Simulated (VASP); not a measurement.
Level of theory: LDA (Ceperley-Alder, Perdew-Zunger), VASP's LDA PAW potentials (set 64) (plane waves; VASP).

The input files of a VASP run:

POSCAR:
```
SrCl2
1
    0.0000000000     3.0531997951     3.0531997951
    3.0531997951     0.0000000000     3.0531997951
    3.0531997951     3.0531997951    -0.0000000000
Sr Cl
1 2
Direct
  1.0000000000   0.0000000000   0.0000000000
  0.2500000000   0.2500000000   0.2500000000
  0.7500000000   0.7500000000   0.7500000000
```

KPOINTS:
```
Automatic mesh
0
Gamma
6 6 6
0 0 0
```

**INCAR**
```
SYSTEM = SrCl2
PREC = Accurate
ENCUT = 500
EDIFF = 1E-6
NELM = 100
ALGO = Normal
LREAL = .FALSE.
LASPH = .TRUE.
ISMEAR = 0
SIGMA = 0.05
LMAXMIX = 4
LWAVE = .FALSE.
LCHARG = .FALSE.
IBRION = 2
ISIF = 3
NSW = 40
EDIFFG = -0.02
PSTRESS = 300
```

POTCAR, in this order: Sr_sv Cl (LDA.64 set). Program: vasp_std.

The resulting files:

File OSZICAR:
```
       N       E                     dE             d eps       ncg     rms          rms(c)
DAV:   1     0.142382376744E+03    0.14238E+03   -0.12486E+04   512   0.139E+03
DAV:   2    -0.696680498338E+01   -0.14935E+03   -0.14600E+03   688   0.268E+02
DAV:   3    -0.127151601725E+02   -0.57484E+01   -0.57441E+01   720   0.557E+01
DAV:   4    -0.129224409974E+02   -0.20728E+00   -0.20726E+00   848   0.855E+00
DAV:   5    -0.129250841065E+02   -0.26431E-02   -0.26430E-02   736   0.918E-01    0.362E+01
DAV:   6    -0.126089054799E+02    0.31618E+00   -0.52234E-01   616   0.421E+00    0.221E+01
DAV:   7    -0.125468206766E+02    0.62085E-01   -0.40370E-01   576   0.406E+00    0.126E+00
DAV:   8    -0.125371116678E+02    0.97090E-02   -0.63894E-02   632   0.156E+00    0.460E-01
DAV:   9    -0.125373686995E+02   -0.25703E-03   -0.18461E-03   672   0.364E-01    0.254E-01
DAV:  10    -0.125374225956E+02   -0.53896E-04   -0.14109E-04   896   0.704E-02    0.495E-02
DAV:  11    -0.125374368861E+02   -0.14290E-04   -0.18392E-05   696   0.375E-02    0.167E-02
DAV:  12    -0.125374369618E+02   -0.75708E-07   -0.27092E-06   680   0.127E-02
   1 F= -.18786853E+01 E0= -.18786853E+01  d E =-.187869E+01
```

### OUTCAR
```
------------------------ aborting loop because EDIFF is reached ----------------------------------------
  FORCE on cell =-STRESS in cart. coord.  units (eV):
  Direction    XX          YY          ZZ          XY          YZ          ZX
  --------------------------------------------------------------------------------------
  Total       10.6376094     10.6376094     10.6376094      0.0000000     -0.0000000     -0.0000000
  in kB      299.4049338    299.4049338    299.4049338      0.0000000     -0.0000000     -0.0000000
  external PRESSURE =      -0.5950662 kB  Pullay stress =     300.0000000 kB
  volume of cell :       56.92
      direct lattice vectors                 reciprocal lattice vectors
     0.000000000  3.053199795  3.053199795    -0.163762621  0.163762621  0.163762621
     3.053199795  0.000000000  3.053199795     0.163762621 -0.163762621  0.163762621
     3.053199795  3.053199795  0.000000000     0.163762621  0.163762621 -0.163762621
 POSITION                                       TOTAL-FORCE (eV/Angst)
 -----------------------------------------------------------------------------------
      0.00000      0.00000      0.00000        -0.000000     -0.000000      0.000000
      1.52660      1.52660      1.52660        -0.000000     -0.000000      0.000000
      4.57980      4.57980      4.57980         0.000000      0.000000     -0.000000
 -----------------------------------------------------------------------------------
    total drift:                                0.000000     -0.000000      0.000000
  FREE ENERGIE OF THE ION-ELECTRON SYSTEM (eV)
  ---------------------------------------------------
  free  energy   TOTEN  =       -12.5374369618 eV

  energy  without entropy=      -12.5374369618  energy(sigma->0) =      -12.53743696
  enthalpy is  TOTEN    =        -1.8786853496 eV   P V=       10.6587516122

 reached required accuracy - stopping structural energy minimisation
```
(Selected blocks of OUTCAR.)

File OUTCAR:
```
 val. band max:        3.3929662565   @ k =   0.5000   0.5000   0.0000

 cond. band min:       7.9831058186   @ k =   0.5000   0.5000   0.0000


 Fermi energy:         3.6541283315

 k-point     1 :       0.0000    0.0000    0.0000
  band No.  band energies     occupation
      1     -28.5240      2.00000
      2     -11.4995      2.00000
      3     -10.8805      2.00000
      4     -10.8805      2.00000
      5     -10.8805      2.00000
      6      -9.4678      2.00000
      7      -0.6763      2.00000
      8      -0.6763      2.00000
      9      -0.6763      2.00000
     10       2.8527      2.00000
     11       2.8527      2.00000
     12       2.8527      2.00000
     13       8.4465      0.00000
     14       8.4465      0.00000
     15       9.8387      0.00000
     16      12.7523      0.00000

 k-point     2 :       0.1667    0.0000    0.0000
  band No.  band energies     occupation
      1     -28.5143      2.00000
      2     -12.0626      2.00000
      3     -10.9047      2.00000
      4     -10.9047      2.00000
      5     -10.2897      2.00000
      6      -9.5455      2.00000
      7      -0.4801      2.00000
      8      -0.4801      2.00000
      9      -0.1648      2.00000
     10       2.3548      2.00000
     11       2.5321      2.00000
     12       2.5321      2.00000
     13       8.9984      0.00000
     14       8.9984      0.00000
     15      10.3475      0.00000
     16      11.8917      0.00000

 k-point     3 :       0.3333    0.0000    0.0000
  band No.  band energies     occupation
      1     -28.4949      2.00000
      2     -12.5420      2.00000
      3     -10.9522      2.00000
      4     -10.9522      2.00000
      5     -10.4729      2.00000
      6      -8.8760      2.00000
      7      -0.0481      2.00000
      8      -0.0481      2.00000
      9       0.7641      2.00000
     10       1.4734      2.00000
     11       1.9983      2.00000
     12       1.9983      2.00000
     13       9.6558      0.00000
...
```

The compound is SrCl2, held by symmetry in its ambient-pressure fluorite structure. It was relaxed first under an external pressure of 30 GPa, where this structure is hypothetical: real SrCl2 turns into denser structures at much lower pressure.
